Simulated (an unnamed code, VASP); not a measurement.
## Te2Mo (MoTe2 monolayer) in two plane-wave programs

Aim: how closely do two programs agree when they are given the same cell, functional and k mesh?

Calculated with the unnamed code; plane waves, with VASP 6.6.1 beside it; band structure at PBE and single point at PBE.

## 1. Set-up

The cell holds 3 atoms: 1 Mo and 2 Te. Cell: a = 3.550 Å, b = 3.550 Å, c = 12.000 Å, α = 90.0°, β = 90.0°, γ = 120.0°. Vacuum lies along c.

## 2. The unnamed code: band structure, PBE

The unnamed code runs on its default PAW (the set named soft_2) files.

Levels along a path test the potential and the projectors away from the mesh points.

File input.yaml:

```yaml
crystal:
  lattice:
    - [3.55, 0.0, 0.0]
    - [-1.775, 3.0743901834, 0.0]
    - [0.0, 0.0, 12.0]
  atoms:
    - { symbol: Mo, position: [0.3333333333, 0.6666666667, 0.5] }
    - { symbol: Te, position: [0.6666666667, 0.3333333333, 0.6508765971] }
    - { symbol: Te, position: [0.6666666667, 0.3333333333, 0.3491234029] }
hamiltonian:
  xc: pbe
  pseudopotentials: { kind: paw }
kpoints:
  mp_grid: { grid: [9, 9, 1] }
  band_path:
    path:
      - [0.0, 0.0, 0.0]
      - [0.13636, 0.0, 0.0]
      - [0.31818, 0.0, 0.0]
      - [0.5, 0.0, 0.0]
      - [0.4697, 0.06061, 0.0]
      - [0.40909, 0.18182, 0.0]
      - [0.34848, 0.30303, 0.0]
      - [0.30303, 0.30303, 0.0]
      - [0.18182, 0.18182, 0.0]
      - [0.06061, 0.06061, 0.0]
      - [0.0, 0.0, 0.0]
      - [0.0, 0.0, 0.18182]
      - [0.0, 0.0, 0.36364]
      - [0.0, 0.0, 0.5]
      - [0.13636, 0.0, 0.5]
      - [0.31818, 0.0, 0.5]
      - [0.5, 0.0, 0.5]
      - [0.4697, 0.06061, 0.5]
      - [0.40909, 0.18182, 0.5]
      - [0.34848, 0.30303, 0.5]
      - [0.33333, 0.33333, 0.5]
      - [0.30303, 0.30303, 0.5]
      - [0.18182, 0.18182, 0.5]
      - [0.06061, 0.06061, 0.5]
      - [0.5, 0.0, 0.5]
      - [0.5, 0.0, 0.31818]
      - [0.5, 0.0, 0.13636]
      - [0.5, 0.0, 0.0]
      - [0.33333, 0.33333, 0.13636]
      - [0.33333, 0.33333, 0.31818]
      - [0.33333, 0.33333, 0.5]
    npoints: 1
scf:
  occupations: { method: gaussian, width: 0.01 }
  n_extra_bands: 7
output:
  forces: true
  eigenvalues: true
```

Command:

```
> dft run input.yaml --threads 2 --pin off --max-ram 4608MiB --backend cpu --events-out ev --progress --plain --runs-dir out
```

Numbers of over 12 decimals in the logs are rounded to 6 here.

The program printed:

```text
scf.n_extra_bands = 7 over 23 filled bands (N_el = 46.0): the run solves 30 bands
Engine: dft, aarch64-unknown-linux-gnu
Pseudopotentials: kind: paw
Pseudopotential: Mo, paw, valence charge 14, recommended cutoff 420 eV (normal), Mo.paw
Pseudopotential: Te, paw, valence charge 16, recommended cutoff 420 eV (normal), Te.paw
Functional definition: PBE
  parameter kappa = 0.804
  parameter beta = 0.066725
  exchange = pbe_x(kappa = kappa, mu = beta*pi^2/3)
  correlation = pbe_c(beta = beta)
Crystal: 3 atoms, lattice volume = 130.969 Å³
Basis set: ecut = 420 eV, 2543 PW (Γ), exchange–correlation on 48×48×162 points (8 copies of the dense FFT grid, shifted against one another)
Bands: 30, of which v1, the nominal top of the filled ones, is band 23 counted from 1 (22 counted from 0)
Symmetry: 12 space group operations
Space group: P-6m2 (ITA 187), of the structure as read, at distance tolerance 5.1e-5 Å
k-points: 12 of 81 (time reversal used)
Non-local potential: Mo, projectors of the file, l = 0: 3, l = 1: 2, l = 2: 2, l = 3: 1
Non-local potential: Te, projectors of the file, l = 0: 2, l = 1: 2, l = 2: 2, l = 3: 2
PAW form: soft (Blöchl's): semilocal exchange-correlation on the pseudo side does not see the compensation charge
PAW one-centre angular grid: Mo, 590 points (default); XC on 64 Gauss nodes
PAW one-centre angular grid: Te, 590 points (default); XC on 64 Gauss nodes
Initial density: superposition of atomic densities (neutral atoms: chi_scale 0, normalization atom), corrected by the library's trained network
Initial wavefunctions: pseudopotential atomic-orbital guess
Functional: x = pbe(κ = 0.804, μ = 0.219515), c = pbe(β = 0.066725)
SCF iter   1: F=—  HF=-18916.720691 eV  |F-HF|=—  |Δ(HF+E_count)|=         —  Δρ=3.63e-3  dr2=6.08e-3  ethr=1.77e-3  ⟨swp⟩=8.1  Hψ=1785  notcnv=0
preconditioner: auto → Resta (q_TF=auto, 2.292 Å⁻¹)  ε∞=3.8  [insulator: Δε(μ)=1.105 eV  Ē_g=8.220 eV  σ=0.010 eV  W_gap=1.00  n_scr=26 (ndim 8)  ℏωp=13.8 eV  f_vac=0.412  D(μ)=0.00/eV (n_scr^D=0)  ε∞_Penn≈3.8  vacuum switching on, ρ_ref=4.9e-3 e/Å³]
SCF iter   2: F=—  HF=-18916.725502 eV  |F-HF|=—  |Δ(HF+E_count)|=   4.81e-3  Δρ=2.00e-3  dr2=1.85e-3  ethr=1.32e-5  ⟨swp⟩=3.7  Hψ=865  notcnv=0  defer=27
SCF iter   3: F=—  HF=-18916.727908 eV  |F-HF|=—  |Δ(HF+E_count)|=   2.41e-3  Δρ=2.89e-4  dr2=2.57e-4  ethr=4.02e-6  ⟨swp⟩=3.0  Hψ=514  notcnv=0  defer=27
SCF iter   4: F=—  HF=-18916.727940 eV  |F-HF|=—  |Δ(HF+E_count)|=   3.15e-5  Δρ=2.49e-4  dr2=2.15e-4  ethr=5.59e-7  ⟨swp⟩=3.0  Hψ=666  notcnv=0  defer=27
SCF iter   5: F=—  HF=-18916.727915 eV  |F-HF|=—  |Δ(HF+E_count)|=   2.42e-5  Δρ=5.85e-5  dr2=5.53e-6  ethr=4.68e-7  ⟨swp⟩=1.9  Hψ=345  notcnv=0  defer=27
SCF iter   6: F=—  HF=-18916.727918 eV  |F-HF|=—  |Δ(HF+E_count)|=   2.31e-6  Δρ=1.87e-5  dr2=9.04e-7  ethr=1.20e-8  ⟨swp⟩=2.0  Hψ=462  notcnv=0  defer=27
SCF iter   7: F=—  HF=-18916.727918 eV  |F-HF|=—  |Δ(HF+E_count)|=   3.92e-7  Δρ=5.72e-6  dr2=1.78e-7  ethr=1.97e-9  ⟨swp⟩=2.0  Hψ=447  notcnv=0  defer=27
SCF iter   8: F=-18916.727918 eV  HF=-18916.727918 eV  |F-HF|=6.37e-9  |Δ(HF+E_count)|=   1.56e-8  Δρ=1.08e-6  dr2=2.87e-9  ethr=2.17e-10  ⟨swp⟩=11.7  Hψ=1525  notcnv=0
SCF 1 converged in 8 iterations: F = -18916.727918 eV  dr2 = 2.87e-9
  greatest PAW one-centre occupation: 0.998 electrons in one spin orbital (limit 2), on the Mo atom at site 0 (counted from 0), in its partial waves of l = 0
NSCF: frozen V_eff on 31 k-points
SCF converged after 8 iterations
Free energy (F): -18916.727918 eV
Harris-Foulkes:  -18916.727918 eV  (|F-HF|=6.37e-9)
Internal energy: -18916.727918 eV  (E = F + TS)
E sigma→0 (E₀):  -18916.727918 eV
Fermi energy:    5.519209 eV
--- Per-component energies (eV) ---
  E_band       = -907.746148
  E_kinetic    = 802.816257
  E_local      = -13263.768422  (includes V_loc(G=0)·N_el)
  E_nonlocal   = -476.426312
  E_hartree    = 6686.015699
  E_xc         = -431.995659
  E_vxc        = -437.213603  (∫ρ·V_xc dr)
  E_paw        = -12526.921807  (= ΣΔE_a)
  E_vpaw       = -905.181145  (= ΣTr[D̂ρ^β])
  E_aug_tail   = -0.000313  (compensation charges beyond the density's cutoff)
  E_ewald      = 293.552639
  E_smearing   = -0.000000  (= −TS)
  E_closure    = 0.000000  (closes the sum)
  Σ components = -18916.727918   (vs F -18916.727918, Δ=0.00e0)
--- Forces (eV/Å), atoms counted from 1 ---
  atom   1  Mo    -0.00000000    -0.00000000     0.00000000
  atom   2  Te     0.00000000     0.00000000    -0.00953431
  atom   3  Te     0.00000000     0.00000000     0.00953431
  max |Σ_I F_I| component: 6.94e-18 eV/Å
--- Band table (eV; the first three rows and the last of 12) ---
  k-point 0: bands = [... 19 lower, 3.3456, 4.1105, 4.1105, 4.5012, 8.0253, 8.0253, 8.2938, 8.2938, ... 3 higher]
  k-point 1: bands = [... 19 lower, 3.4817, 3.8958, 4.2155, 4.4817, 7.4348, 7.4441, 7.9521, 8.1601, ... 3 higher]
  k-point 2: bands = [... 19 lower, 3.4323, 3.8474, 3.9423, 4.2809, 6.5540, 7.1142, 7.2761, 8.3974, ... 3 higher]
  k-point 11: bands = [... 19 lower, 2.0527, 2.0620, 3.2396, 4.9742, 6.0643, 6.8413, 7.4767, 8.9888, ... 3 higher]
```

Run time: 10 s. Hardware: 2 threads of Arm Neoverse N1, shared host; peak memory 0.36 GiB.

## 3. VASP: band structure, PBE

The same cell, functional, mesh and smearing now go to VASP, with its own data sets and cutoff.

Lines of VASP's logs that name or quote its potential files are left out.

File INCAR:

```
SYSTEM = Te2Mo
PREC = Accurate
ENCUT = 370
EDIFF = 1E-08
NELM = 100
ISMEAR = 0
SIGMA = 0.01
LREAL = .FALSE.
ALGO = Normal
GGA = PE
NBANDS = 19
LASPH = .TRUE.
LORBIT = 11
LWAVE = .TRUE.
LCHARG = .FALSE.
KPAR = 8
```

File POSCAR:

```
Te2Mo
1.0
    3.5500000000      0.0000000000      0.0000000000
   -1.7750000000      3.0743901834      0.0000000000
    0.0000000000      0.0000000000     12.0000000000
Mo Te
1 2
Direct
    0.3333333333      0.6666666667      0.5000000000
    0.6666666667      0.3333333333      0.6508765971
    0.6666666667      0.3333333333      0.3491234029
```

File KPOINTS:

```
Automatic mesh
0
Gamma
9 9 1
0 0 0
```

File KPOINTS_OPT:

```
Line mode
12
Line-mode
Reciprocal
  0.00000000   0.00000000   0.00000000 GAMMA
  0.50000000   0.00000000   0.00000000 M

  0.50000000   0.00000000   0.00000000 M
  0.33333333   0.33333333   0.00000000 K

  0.33333333   0.33333333   0.00000000 K
  0.00000000   0.00000000   0.00000000 GAMMA

  0.00000000   0.00000000   0.00000000 GAMMA
  0.00000000   0.00000000   0.50000000 A

  0.00000000   0.00000000   0.50000000 A
  0.50000000   0.00000000   0.50000000 L

  0.50000000   0.00000000   0.50000000 L
  0.33333333   0.33333333   0.50000000 H

  0.33333333   0.33333333   0.50000000 H
  0.00000000   0.00000000   0.50000000 A

  0.50000000   0.00000000   0.50000000 L
  0.50000000   0.00000000   0.00000000 M

  0.33333333   0.33333333   0.00000000 K
  0.33333333   0.33333333   0.50000000 H
```

The projector-augmented-wave data sets are Mo_sv_GW and Te_GW (PBE family, release 64).

Command:

```
> mpirun -np 8 vasp_std
```

The program printed:

```text
[banner, memory and clock lines left out]
running    8 mpi-ranks, on    1 nodes
 distrk:  each k-point on    1 cores,    8 groups
 distr:  one band on    1 cores,    1 groups

 POSCAR found type information on POSCAR MoTe
 POSCAR found :  2 types and       3 ions
|                                                                             |
|           W    W    AA    RRRRR   N    N  II  N    N   GGGG   !!!           |
|           W    W   A  A   R    R  NN   N  II  NN   N  G    G  !!!           |
|           W    W  A    A  R    R  N N  N  II  N N  N  G       !!!           |
|           W WW W  AAAAAA  RRRRR   N  N N  II  N  N N  G  GGG   !            |
|           WW  WW  A    A  R   R   N   NN  II  N   NN  G    G                |
|           W    W  A    A  R    R  N    N  II  N    N   GGGG   !!!           |
|                                                                             |
|     For optimal performance we recommend to set                             |
|       NCORE = 2 up to number-of-cores-per-socket                            |
|     NCORE specifies how many cores store one orbital (NPAR=cpu/NCORE).      |
|     This setting can greatly improve the performance of VASP for DFT.       |
|     The default, NCORE=1 might be grossly inefficient on modern             |
|     multi-core architectures or massively parallel machines. Do your        |
|     Unfortunately you need to use the default for GW and RPA                |
|     calculations (for HF NCORE is supported but not extensively tested      |
|     yet).                                                                   |
|                                                                             |

 LDA part: xc-table for (Slater+PW92), standard interpolation
 POSCAR, INCAR and KPOINTS ok, starting setup
 FFT: planning ... GRIDC
 FFT: planning ... GRID_SOFT
 FFT: planning ... GRID
 WAVECAR not read
 entering main loop
       N       E                     dE             d eps       ncg     rms          rms(c)
DAV:   1     0.164464518850E+03    0.16446E+03   -0.11009E+04   560   0.892E+02
DAV:   2    -0.435173582969E+01   -0.16882E+03   -0.16513E+03   679   0.329E+02
DAV:   3    -0.204074640845E+02   -0.16056E+02   -0.15911E+02   680   0.936E+01
DAV:   4    -0.211588443509E+02   -0.75138E+00   -0.74661E+00   792   0.249E+01
DAV:   5    -0.211749323241E+02   -0.16088E-01   -0.16056E-01   685   0.341E+00    0.876E+00
DAV:   6    -0.200888487097E+02    0.10861E+01   -0.30118E+01   727   0.343E+01    0.626E+00
DAV:   7    -0.188794312811E+02    0.12094E+01   -0.95198E+00   694   0.194E+01    0.238E+00
DAV:   8    -0.188268950920E+02    0.52536E-01   -0.63290E-01   650   0.573E+00    0.530E-01
DAV:   9    -0.188205688370E+02    0.63263E-02   -0.36634E-02   712   0.168E+00    0.213E-01
DAV:  10    -0.188188157242E+02    0.17531E-02   -0.81044E-03   701   0.820E-01    0.734E-02
DAV:  11    -0.188186359821E+02    0.17974E-03   -0.16210E-03   688   0.347E-01    0.578E-02
DAV:  12    -0.188184685604E+02    0.16742E-03   -0.13836E-03   657   0.231E-01    0.395E-02
DAV:  13    -0.188185829923E+02   -0.11443E-03   -0.37575E-04   582   0.161E-01    0.146E-02
DAV:  14    -0.188186141733E+02   -0.31181E-04   -0.30459E-05   560   0.436E-02    0.508E-03
DAV:  15    -0.188186190065E+02   -0.48331E-05   -0.61060E-06   647   0.165E-02    0.213E-03
DAV:  16    -0.188186201505E+02   -0.11440E-05   -0.90794E-07   598   0.520E-03    0.584E-04
DAV:  17    -0.188186202059E+02   -0.55396E-07   -0.11603E-07   690   0.209E-03    0.208E-04
DAV:  18    -0.188186201979E+02    0.79763E-08   -0.10045E-08   488   0.598E-04
   1 F= -.18818620E+02 E0= -.18818620E+02  d E =-.157489-132
 Start KPOINTS_OPT (optional k-point list driver)
k-point batch [1-12\108]
       N       E                     dE             ncg
DAV:   1    -0.194192280235E+04   -0.60542E+04      592
DAV:   2    -0.386622732305E+04   -0.19243E+04      688
DAV:   3    -0.408105278421E+04   -0.21483E+03      704
DAV:   4    -0.409170446480E+04   -0.10652E+02      736
DAV:   5    -0.409191296710E+04   -0.20850E+00      668
DAV:   6    -0.409192179101E+04   -0.88239E-02      784
DAV:   7    -0.409192194708E+04   -0.15607E-03      661
DAV:   8    -0.409192195660E+04   -0.95266E-05      728
DAV:   9    -0.409192195675E+04   -0.14096E-06      661
DAV:  10    -0.409192195675E+04   -0.86052E-08      605
[...]
k-point batch [97-108\108]
       N       E                     dE             ncg
DAV:   1    -0.217189092528E+04   -0.12043E+05      592
DAV:   2    -0.397896275472E+04   -0.18071E+04      654
DAV:   3    -0.415214524915E+04   -0.17318E+03      704
DAV:   4    -0.416110244173E+04   -0.89572E+01      736
DAV:   5    -0.416138994400E+04   -0.28750E+00      681
DAV:   6    -0.416139948177E+04   -0.95378E-02      716
DAV:   7    -0.416139985650E+04   -0.37473E-03      686
DAV:   8    -0.416139987048E+04   -0.13986E-04      719
DAV:   9    -0.416139987090E+04   -0.41231E-06      668
DAV:  10    -0.416139987091E+04   -0.11673E-07      583
DAV:  11    -0.416139987091E+04   -0.13379E-08      526
 writing wavefunctions
```

Parts of OUTCAR (step 3):

```text
ion  position               nearest neighbor table
   1  0.333  0.667  0.500-   2 2.73   3 2.73   2 2.73   3 2.73   2 2.73   3 2.73
   2  0.667  0.333  0.651-   1 2.73   1 2.73   1 2.73   3 3.62
   3  0.667  0.333  0.349-   1 2.73   1 2.73   1 2.73   2 3.62

  LATTYP: Found a hexagonal cell.
 ALAT       =     3.5500000000
 C/A-ratio  =     3.3802816901

 Subroutine GETGRP returns: Found 12 space group operations
 (whereof 12 operations were pure point group operations)

The static configuration has the point symmetry D_3h.

 Found     12 irreducible k-points:

   k-points           NKPTS =     12   k-points in BZ     NKDIM =     12   number of bands    NBANDS=     19

   dimension x,y,z NGX =    24 NGY =   24 NGZ =   80
   dimension x,y,z NGXF=    48 NGYF=   48 NGZF=  160

   ENCUT  =  370.0 eV  27.19 Ry    5.21 a.u.   5.57  5.57 18.82*2*pi/ulx,y,z

   NELECT =      26.0000    total number of electrons

 k-points in reciprocal lattice and weights: Automatic mesh
   0.00000000  0.00000000  0.00000000       0.012
   0.11111111 -0.00000000  0.00000000       0.074
   0.22222222  0.00000000  0.00000000       0.074
   0.33333333 -0.00000000  0.00000000       0.074
   0.44444444  0.00000000  0.00000000       0.074
   0.11111111  0.11111111  0.00000000       0.074
   0.22222222  0.11111111  0.00000000       0.148
   0.33333333  0.11111111  0.00000000       0.148
   0.44444444  0.11111111  0.00000000       0.074
   0.22222222  0.22222222  0.00000000       0.074
   0.33333333  0.22222222  0.00000000       0.148
   0.33333333  0.33333333  0.00000000       0.025

 average (electrostatic) potential at core
       1-104.1297       2 -91.6746       3 -91.6746

 E-fermi :   2.6505

 k-point     1 :       0.0000    0.0000    0.0000
  band No.  band energies     occupation
    ...
      9       0.8454      2.00000
     10       0.8454      2.00000
     11       1.6105      2.00000
     12       1.6105      2.00000
     13       2.0068      2.00000
     14       5.5319      0.00000
     15       5.5319      0.00000
     16       5.8037      0.00000
     17       5.8037      0.00000
     18       6.3289      0.00000
    ...

 k-point     2 :       0.1111   -0.0000    0.0000
  band No.  band energies     occupation
    ...
      9       0.4765      2.00000
     10       0.9817      2.00000
     11       1.3959      2.00000
     12       1.7203      2.00000
     13       1.9874      2.00000
     14       4.9404      0.00000
     15       4.9526      0.00000
     16       5.4611      0.00000
     17       5.6673      0.00000
     18       6.6066      0.00000
    ...

 k-point     3 :       0.2222    0.0000    0.0000
  band No.  band energies     occupation
    ...
      9      -0.2047      2.00000
     10       0.9326      2.00000
     11       1.3482      2.00000
     12       1.4536      2.00000
     13       1.7859      2.00000
     14       4.0604      0.00000
     15       4.6176      0.00000
     16       4.7834      0.00000
     17       5.9058      0.00000
     18       7.1026      0.00000
    ...

  Total       -0.0790772     -0.0790772     -0.1386213      0.0000000      0.0000000      0.0000000
  in kB       -0.9673710     -0.9673710     -1.6957892      0.0000000      0.0000000      0.0000000
  external PRESSURE =      -1.2101771 kB  Pullay stress =       0.0000000 kB

  energy-cutoff  :      370.00
  volume of cell :      130.97
      direct lattice vectors                 reciprocal lattice vectors
     3.550000000  0.000000000  0.000000000     0.281690141  0.162633879  0.000000000
    -1.775000000  3.074390183  0.000000000     0.000000000  0.325267757  0.000000000
     0.000000000  0.000000000 12.000000000     0.000000000  0.000000000  0.083333333

 POSITION                                       TOTAL-FORCE (eV/Angst)
 -----------------------------------------------------------------------------------
     -0.00000      2.04959      6.00000        -0.000000     -0.000000     -0.000000
      1.77500      1.02480      7.81052         0.000000      0.000000     -0.020205
      1.77500      1.02480      4.18948         0.000000     -0.000000      0.020205
 -----------------------------------------------------------------------------------
    total drift:                                0.000001     -0.000001     -0.000000

  FREE ENERGIE OF THE ION-ELECTRON SYSTEM (eV)
  ---------------------------------------------------
  free  energy   TOTEN  =       -18.8186201979 eV

  energy  without entropy=      -18.8186201979  energy(sigma->0) =      -18.81862020

 total charge
# of ion       s       p       d       f       tot
--------------------------------------------------
    1        2.089   5.986   3.128   0.012  11.215
    2        1.606   2.530   0.112   0.000   4.248
    3        1.606   2.530   0.112   0.000   4.248
--------------------------------------------------
tot          5.301  11.046   3.351   0.012  19.710

[... 3 further parts left out ...]
```

This run has no spin polarisation, although Mo can carry a moment.

(Continued in part 2 of 2.)

[Lines on the potential files, build, host, timing and source positions are cut from VASP's logs without a mark.]

[Logs are printed without paths, hosts, clocks, repeated set-up lines and the standing remarks that a program may print on its own settings, such as how far it seeks lower states.]

[Hosts, paths, dates, database ids (printed as entryN), source tags and the programs' standing remarks are cut or masked in the printed files.]
